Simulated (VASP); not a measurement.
VASP runs on Si (diamond) share one base input (PBE GGA, plane waves, VASP's PBE PAW potentials (set 64)) and change the settings named in each case.

### INCAR
```
# general
SYSTEM  =  Si
PREC    =  Accurate
ENCUT   =  400
LREAL   =  .False.
LASPH   =  .True.

# electronic loop
EDIFF   =  1E-6
NELM    =  100
ALGO    =  Normal

# smearing
ISMEAR  =  0
SIGMA   =  0.05

# functional
GGA     =  PE

# ions
ISIF    =  2

# output
LWAVE   =  .False.
LCHARG  =  .False.
```

**POSCAR**
```
Si
1.0
  0.0000000000   2.7155000000   2.7155000000
  2.7155000000   0.0000000000   2.7155000000
  2.7155000000   2.7155000000   0.0000000000
Si
2
Cartesian
  0.0000000000   0.0000000000   0.0000000000
  1.3577500000   1.3577500000   1.3577500000
```

**KPOINTS**
```
kpoints
0
Gamma
8 8 8
0 0 0
```

POTCAR, in this order: Si (PBE.64 set). Program: vasp_std.

```csv
change,irreducible k-points
base run,29
ISYM = -1,512
ISYM = 0,260
ISYM = 1,29
ISYM = 3 (crashed),29
SYMPREC = 1E-3,29
```

Left out are runs that ran out of time, are held back, or changed the cell or the kind of run, fixed moments of cells without a moment, rows past the twelfth, gaps on odd meshes, pressures of charged cells and columns that move by less than the noise.

The compound is Si in the diamond structure. The cell was not relaxed at this level.
